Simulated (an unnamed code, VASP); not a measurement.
# Cross-check of NiO (rocksalt prototype) between VASP and the unnamed code

Aim: how closely do two programs agree when they are given the same cell, functional and k mesh? The start cell is built, not measured: As first built, before any earlier steps moved the atoms or strained the cell (in the runner's words): rocksalt prototype, lattice guessed from radii. The cell is taken from a series of runs on this material, whose earlier steps may have relaxed, scaled, displaced or heated it; both programs get it as it stands.

Method: plane waves, with VASP 6.6.1 beside it; LDA, DFT+U, in the unnamed code.

### 1. The starting structure

Symmetry: Fm-3m, No. 225, cubic system. The conventional cell has a = 4.203 Å, b = 4.203 Å, c = 4.203 Å, α = 90.00°, β = 90.00°, γ = 90.00°. Nearest to Ni lie 6 O at 2.10 Å. Nearest to O lie 6 Ni at 2.10 Å. As first built, before any earlier steps moved the atoms or strained the cell (in the runner's words): rocksalt prototype, lattice guessed from radii. Farther neighbours and most contacts between anions are not listed.

### 2. The unnamed code: single point, LDA, DFT+U, pair 1

The unnamed code runs on its default PAW (the set named soft_2) files.

A single point takes one fixed geometry, so differences don't come from the geometry; what else differs is listed under the comparison.

input.yaml

```yaml
crystal:
  lattice:
    - [0.0, -2.10134405, -2.10134405]
    - [-4.2026881, 0.0, 0.0]
    - [2.10134405, 4.2026881, -2.10134405]
  atoms:
    - { symbol: Ni, position: [0.666666667, 0.666666667, 0.333333333], spin: 2.0 }
    - { symbol: Ni, position: [0.333333333, 0.333333333, 0.666666667], spin: 2.0 }
    - { symbol: Ni, position: [0.0, 0.0, 0.0], spin: 2.0 }
    - { symbol: O, position: [0.666666667, 0.166666667, 0.333333333] }
    - { symbol: O, position: [0.333333333, 0.833333333, 0.666666667] }
    - { symbol: O, position: [0.0, 0.5, 0.0] }
magnetization:
  spin_polarized: true
kpoints:
  mp_grid: { grid: [10, 10, 10] }
hamiltonian:
  xc: lda
  hubbard:
    sites:
      - { species: Ni, l: d, u_eff: 2.4 }
      - { site: 0, l: d, u_eff: 2.4, starting_ns: [{ spin: up, occupation_matrix: ni1_major }, { spin: down, occupation_matrix: ni1_minor }] }
      - { site: 1, l: d, u_eff: 2.4, starting_ns: [{ spin: up, occupation_matrix: ni1_major }, { spin: down, occupation_matrix: ni1_minor }] }
      - { site: 2, l: d, u_eff: 2.4, starting_ns: [{ spin: up, occupation_matrix: ni1_major }, { spin: down, occupation_matrix: ni1_minor }] }
    projectors: ortho-atomic
    occupation_matrices:
      ni1_major:
        matrix:
          - [0.995, 0.0, 0.0, 0.0, 0.0]
          - [0.0, 0.998, 0.0, 0.0, 0.0]
          - [0.0, 0.0, 0.998, 0.0, 0.0]
          - [0.0, 0.0, 0.0, 0.995, 0.0]
          - [0.0, 0.0, 0.0, 0.0, 0.998]
      ni1_minor:
        matrix:
          - [0.226, 0.0, 0.0, 0.0, 0.0]
          - [0.0, 0.992, 0.0, 0.0, 0.0]
          - [0.0, 0.0, 0.992, 0.0, 0.0]
          - [0.0, 0.0, 0.0, 0.226, 0.0]
          - [0.0, 0.0, 0.0, 0.0, 0.992]
scf:
  occupations: { method: fermi_dirac, width: 0.05 }
output:
  eigenvalues: true
```

Command:

```
> dft run input.yaml --threads 4 --pin off --max-ram 8192MiB --backend cpu --events-out ev --progress --plain --runs-dir out
```

Numbers of over 12 decimals in the logs are rounded to 6 here.

Log:

```text
Engine: dft, aarch64-unknown-linux-gnu
Pseudopotentials: kind: paw
Pseudopotential: Ni, paw, valence charge 18, recommended cutoff 420 eV (normal), Ni.paw
Pseudopotential: O, paw, valence charge 6, recommended cutoff 420 eV (normal), O.paw
Functional definition: SPW92
  exchange = slater_x
  correlation = pw_c
Crystal: 6 atoms, lattice volume = 55.673 Å³
Basis set: ecut = 420 eV, 1089 PW (Γ)
Bands: 47, of which v1, the nominal top of the filled ones, is band 36 counted from 1 (35 counted from 0)
Symmetry: 24 space group operations
Space group: Fm-3m (ITA 225), of the structure as read, at distance tolerance 3.8e-5 Å
Magnetic group: BNS 225.116 (UNI 1618), of the structure as read, at distance tolerance 3.8e-5 Å
k-points: 171 of 1000
Non-local potential: Ni, projectors of the file, l = 0: 3, l = 1: 2, l = 2: 3, l = 3: 1
Non-local potential: O, projectors of the file, l = 0: 2, l = 1: 2, l = 2: 1
PAW form: soft (Blöchl's): semilocal exchange-correlation on the pseudo side does not see the compensation charge
PAW frozen core: Ni, regenerated for the run's functional, and the local potential with it (the file was generated under x = pbe(κ = 0.804, μ = 0.219515), c = pbe(β = 0.066725))
PAW frozen core: O, regenerated for the run's functional, and the local potential with it (the file was generated under x = pbe(κ = 0.804, μ = 0.219515), c = pbe(β = 0.066725))
PAW one-centre angular grid: Ni, 590 points (default); XC on 64 Gauss nodes
PAW one-centre angular grid: O, 110 points (default); XC on 64 Gauss nodes
Initial density: superposition of atomic densities (chi_scale 0.1, normalization cell, long waves kept (reshape's long-wave potential 0.00 eV rms))
Starting moments: Σ|m| = 6 μB on 3 of 6 sites
Initial wavefunctions: pseudopotential atomic-orbital guess
Functional: x = slater, c = lda
SCF iter   1: F=—  HF=-18987.293208 eV  |F-HF|=—  |Δ(HF+E_count)|=         —  Δρ=3.59e-1 (↑1.01e-1 ↓3.59e-1)  dr2=8.00e1  dr2_m=1.24e1  M=1.831 μB ∫|m|=1.838 μB  β_m=0.30  ethr=3.10e-3  ⟨swp⟩=5.1  Hψ=52444  notcnv=0  defer=10
preconditioner: auto → Kerker (q_TF=auto, 2.848 Å⁻¹)  [metal: Δε(μ)=0.006 eV  Ē_g=13.592 eV  σ=0.050 eV  W_gap=0.03  n_scr=20 (ndim 8)  ℏωp=34.5 eV  f_vac=0.000  D(μ)=3.95/eV (n_scr^D=38)]
spin=Collinear: Kerker preconditioning applied to the charge; magnetization (m = ρ↑ − ρ↓) channel mixes plain (no charge-response kernel on spin).
SCF iter   2: F=—  HF=-18979.205867 eV  |F-HF|=—  |Δ(HF+E_count)|=    8.09e0  Δρ=1.06e-1 (↑5.28e-2 ↓1.06e-1)  dr2=2.90e0  dr2_m=1.53e0  M=5.701 μB ∫|m|=5.709 μB  β_m=1.00  ethr=3.10e-3  ⟨swp⟩=3.8  Hψ=40147  notcnv=0  defer=1025
SCF iter   3: F=—  HF=-18978.364156 eV  |F-HF|=—  |Δ(HF+E_count)|=   8.42e-1  Δρ=3.87e-2 (↑3.87e-2 ↓3.08e-2)  dr2=5.79e-1  dr2_m=4.21e-2  M=5.657 μB ∫|m|=5.672 μB  β_m=0.30  ethr=3.10e-3  ⟨swp⟩=3.0  Hψ=30225  notcnv=0  defer=1114
SCF iter   4: F=—  HF=-18978.846464 eV  |F-HF|=—  |Δ(HF+E_count)|=   4.82e-1  Δρ=4.55e-2 (↑1.39e-2 ↓4.55e-2)  dr2=1.30e0  dr2_m=1.47e-1  M=5.337 μB ∫|m|=5.348 μB  β_m=0.30  ethr=8.04e-4  ⟨swp⟩=2.9  Hψ=32946  notcnv=0  defer=1136
SCF iter   5: F=—  HF=-18978.702059 eV  |F-HF|=—  |Δ(HF+E_count)|=   1.44e-1  Δρ=1.03e-2 (↑6.74e-3 ↓1.03e-2)  dr2=1.25e-2  dr2_m=3.05e-2  M=5.750 μB ∫|m|=5.766 μB  β_m=1.00  ethr=8.04e-4  ⟨swp⟩=3.0  Hψ=27565  notcnv=0  defer=1160
SCF iter   6: F=—  HF=-18978.781579 eV  |F-HF|=—  |Δ(HF+E_count)|=   7.95e-2  Δρ=8.71e-3 (↑3.00e-3 ↓8.71e-3)  dr2=3.74e-2  dr2_m=9.14e-3  M=5.859 μB ∫|m|=5.880 μB  β_m=1.00  ethr=1.73e-5  ⟨swp⟩=2.0  Hψ=31728  notcnv=0  defer=1152
SCF iter   7: F=—  HF=-18978.818695 eV  |F-HF|=—  |Δ(HF+E_count)|=   3.71e-2  Δρ=1.85e-3 (↑1.85e-3 ↓1.55e-3)  dr2=1.69e-3  dr2_m=3.59e-4  M=5.876 μB ∫|m|=5.899 μB  β_m=1.00  ethr=1.73e-5  ⟨swp⟩=2.0  Hψ=24354  notcnv=0  defer=1152
SCF iter   8: F=—  HF=-18978.860500 eV  |F-HF|=—  |Δ(HF+E_count)|=   4.18e-2  Δρ=2.63e-3 (↑1.44e-3 ↓2.63e-3)  dr2=5.91e-3  dr2_m=7.65e-4  M=5.905 μB ∫|m|=5.929 μB  β_m=1.00  ethr=2.34e-6  ⟨swp⟩=2.0  Hψ=28414  notcnv=0  defer=1152
SCF iter   9: F=—  HF=-18978.879505 eV  |F-HF|=—  |Δ(HF+E_count)|=   1.90e-2  Δρ=2.32e-3 (↑1.53e-3 ↓2.32e-3)  dr2=6.68e-3  dr2_m=2.53e-4  M=5.921 μB ∫|m|=5.946 μB  β_m=1.00  ethr=2.34e-6  ⟨swp⟩=2.1  Hψ=21263  notcnv=0  defer=1152
SCF iter  10: F=—  HF=-18978.889881 eV  |F-HF|=—  |Δ(HF+E_count)|=   1.04e-2  Δρ=2.77e-3 (↑5.48e-4 ↓2.77e-3)  dr2=4.43e-3  dr2_m=8.28e-4  M=5.909 μB ∫|m|=5.933 μB  β_m=0.30  ethr=2.34e-6  ⟨swp⟩=2.3  Hψ=29078  notcnv=0  defer=1152
Mixer restart at iter 10: flushing history
spin-set hold released at iteration 10 (site moments contracting): the magnetisation degrees of freedom join the quasi-Newton model from the next iteration; the mixer history was flushed
SCF iter  11: F=—  HF=-18978.895376 eV  |F-HF|=—  |Δ(HF+E_count)|=   5.50e-3  Δρ=6.02e-4 (↑4.52e-4 ↓6.02e-4)  dr2=7.63e-5  dr2_m=7.11e-5  M=5.925 μB ∫|m|=5.950 μB  β_m=0.54  ethr=2.34e-6  ⟨swp⟩=2.4  Hψ=25776  notcnv=0  defer=1148
SCF iter  12: F=—  HF=-18978.901349 eV  |F-HF|=—  |Δ(HF+E_count)|=   5.97e-3  Δρ=6.14e-4 (↑6.14e-4 ↓5.40e-4)  dr2=7.39e-6  dr2_m=1.67e-4  M=5.936 μB ∫|m|=5.963 μB  β_m=0.77  ethr=1.06e-7  ⟨swp⟩=2.1  Hψ=27505  notcnv=0  defer=1148
SCF iter  13: F=—  HF=-18978.902982 eV  |F-HF|=—  |Δ(HF+E_count)|=   1.63e-3  Δρ=1.27e-3 (↑3.35e-4 ↓1.27e-3)  dr2=9.15e-4  dr2_m=1.22e-4  M=5.949 μB ∫|m|=5.977 μB  β_m=0.74  ethr=1.03e-8  ⟨swp⟩=3.0  Hψ=37033  notcnv=0  defer=1148
SCF iter  14: F=—  HF=-18978.902773 eV  |F-HF|=—  |Δ(HF+E_count)|=   2.09e-4  Δρ=1.47e-4 (↑1.47e-4 ↓1.18e-4)  dr2=1.28e-5  dr2_m=5.70e-6  M=5.947 μB ∫|m|=5.975 μB  β_m=0.75  ethr=1.03e-8  ⟨swp⟩=3.0  Hψ=33539  notcnv=0  defer=1148
SCF iter  15: F=—  HF=-18978.902772 eV  |F-HF|=—  |Δ(HF+E_count)|=   1.73e-6  Δρ=6.53e-5 (↑3.17e-5 ↓6.53e-5)  dr2=1.62e-6  dr2_m=3.64e-7  M=5.947 μB ∫|m|=5.975 μB  β_m=0.88  ethr=1.03e-8  ⟨swp⟩=2.0  Hψ=22594  notcnv=0  defer=1152
SCF iter  16: F=—  HF=-18978.902772 eV  |F-HF|=—  |Δ(HF+E_count)|=   6.77e-7  Δρ=1.93e-5 (↑6.45e-6 ↓1.93e-5)  dr2=1.70e-7  dr2_m=3.13e-8  M=5.947 μB ∫|m|=5.975 μB  β_m=0.86  ethr=2.25e-9  ⟨swp⟩=2.0  Hψ=24180  notcnv=0  defer=1152
SCF iter  17: F=-18978.902772 eV  HF=-18978.902772 eV  |F-HF|=1.46e-10  |Δ(HF+E_count)|=   3.17e-8  Δρ=1.24e-6 (↑1.20e-6 ↓1.24e-6)  dr2=1.69e-9  dr2_m=2.91e-10  M=5.947 μB ∫|m|=5.975 μB  ethr=1.39e-10  ⟨swp⟩=8.5  Hψ=55173  notcnv=0
SCF 1 converged in 17 iterations: F = -18978.902772 eV  dr2 = 1.69e-9
  greatest PAW one-centre occupation: 1.003 electrons in one spin orbital (limit 2), on the Ni atom at site 2 (counted from 0), in its partial waves of l = 1
SCF converged after 17 iterations
Magnetization: 5.9467 μB (38.9734 up, 33.0266 down)
Absolute magnetization: 5.9724 μB (∫|ρ↑−ρ↓|, with the PAW one-centre terms)
Spin contamination: 0.0085 ħ² per cell (⟨S²⟩ above its minimum at these occupations)
Per-site moments (μB) at R_I (Å): [(1.588794, 0.866804420625), (1.588794, 0.866804420625), (1.588794, 0.866804420625), (0.328979, 0.866804420625), (0.328979, 0.866804420625), (0.328979, 0.866804420625)]
Free energy (F): -18978.902772 eV
Harris-Foulkes:  -18978.902772 eV  (|F-HF|=1.46e-10)
Internal energy: -18978.896726 eV  (E = F + TS)
E sigma→0 (E₀):  -18978.899749 eV
Entropy (-TS):   -0.006047 eV (-1.008 meV/atom)
Fermi energy:    13.395875 eV
--- Per-component energies (eV) ---
  E_band       = -1054.698395
  E_kinetic    = 1349.744161
  E_local      = -12081.401285  (includes V_loc(G=0)·N_el)
  E_nonlocal   = 2087.334278
  E_hartree    = 4954.957389
  E_xc         = -462.315873
  E_vxc        = -596.491248  (∫ρ·V_xc dr)
  E_hubbard    = 1.391009  (on-site DFT+U / exact-exchange correction)
  E_vhub       = -27.499276  (the Hubbard potential's part of the band-sum identity)
  E_paw        = -5137.568315  (= ΣΔE_a)
  E_vpaw       = -1696.311989  (= ΣTr[D̂ρ^β])
  E_aug_tail   = 0.008676  (compensation charges beyond the density's cutoff)
  E_ewald      = -9692.639892
  E_core_change = 1.593126  (= ΣΔE_core)
  E_smearing   = -0.006047  (= −TS)
  E_closure    = -0.000000  (closes the sum)
  Σ components = -18978.902772   (vs F -18978.902772, Δ=0.00e0)
--- Specified on-site occupations, and those of the state reported ---
  electrons in the specified blocks: 25.2360 specified, 25.2344 found
  site 0 (l=d) ↓: largest change of an orbital's occupation 0.0012; electrons 3.4280 specified, 3.4271 found; spectral distance 0.0019
  site 1 (l=d) ↓: largest change of an orbital's occupation 0.0012; electrons 3.4280 specified, 3.4271 found; spectral distance 0.0019
  site 2 (l=d) ↓: largest change of an orbital's occupation 0.0012; electrons 3.4280 specified, 3.4271 found; spectral distance 0.0019
  site 1 (l=d) ↑: largest change of an orbital's occupation 0.0006; electrons 4.9840 specified, 4.9844 found; spectral distance 0.0008
  site 2 (l=d) ↑: largest change of an orbital's occupation 0.0006; electrons 4.9840 specified, 4.9844 found; spectral distance 0.0008
  site 0 (l=d) ↑: largest change of an orbital's occupation 0.0006; electrons 4.9840 specified, 4.9844 found; spectral distance 0.0008
--- Band table (eV; the first three rows and the last of 342) ---
  k-point 0 ↑: bands = [... 32 lower, 10.8008, 10.9257, 10.9257, 11.0029, 11.0029, 12.4736, 12.4736, 14.9933, ... 7 higher]
  k-point 1 ↑: bands = [... 32 lower, 10.8514, 10.8657, 11.0038, 11.0066, 11.1325, 11.9392, 12.8970, 15.2258, ... 7 higher]
  k-point 2 ↑: bands = [... 32 lower, 10.7370, 10.9697, 11.0432, 11.2368, 11.3367, 11.4603, 13.1673, 15.8175, ... 7 higher]
  k-point 170 ↓: bands = [... 32 lower, 12.1251, 14.0826, 14.7723, 15.0925, 15.4936, 15.6377, 15.8311, 20.1064, ... 7 higher]
Occupation matrices written to <dir>
```

It took 30 s on 4 threads of Arm Neoverse V1, shared host; peak memory 0.92 GiB.

(Continued in part 2 of 3.)

[Lines on the potential files, build, host, timing and source positions are cut from VASP's logs without a mark.]

[Logs are printed without paths, hosts, clocks, repeated set-up lines and the standing remarks that a program may print on its own settings, such as how far it seeks lower states.]

[Hosts, paths, dates, database ids (printed as entryN), source tags and the programs' standing remarks are cut or masked in the printed files.]

[VASP runs that did not converge can be left out without a line of their own.]
